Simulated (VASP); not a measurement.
```
Yb
1.0
    0.00000     2.71147     2.71147
    2.71147     0.00000     2.71147
    2.71147     2.71147     0.00000
Yb
1
Direct
  0.00000   0.00000   0.00000
```

Method: PBE GGA, VASP's PBE PAW potentials (set 64) (plane waves; VASP 6.6.1). Settings: 480 eV cut-off, 8×8×8 Γ-centred mesh, Gaussian smearing of 0.050 eV, potentials Yb_2.

The full 4f shell is frozen in the core of the potential, which holds Yb divalent, so any change of valence under pressure is missing. Energy and stress use the plane-wave basis of the starting cell.

Question: The ions, cell shape and volume at an external pressure of 10.0 GPa are relaxed. Which structure does the run end with?

Answer: 
```
Yb
1.0
    0.00000     2.40469     2.40469
    2.40469     0.00000     2.40469
    2.40469     2.40469     0.00000
Yb
1
Direct
  0.00000   0.00000   0.00000
```
Space group Fm-3m (225), at a tolerance of 0.03 Å.

Question: How do energy and volume change from the first to the last step?

Answer: The energy (σ→0) changes by +295.3 meV/atom and the volume by -30.2 %, in 18 ionic steps.

The crystal is elemental Yb held in the fcc structure, though real Yb is bcc at this pressure. This run relaxes it under an external pressure of 10 GPa. Symmetry was kept, so distortions that lower it aren't found.
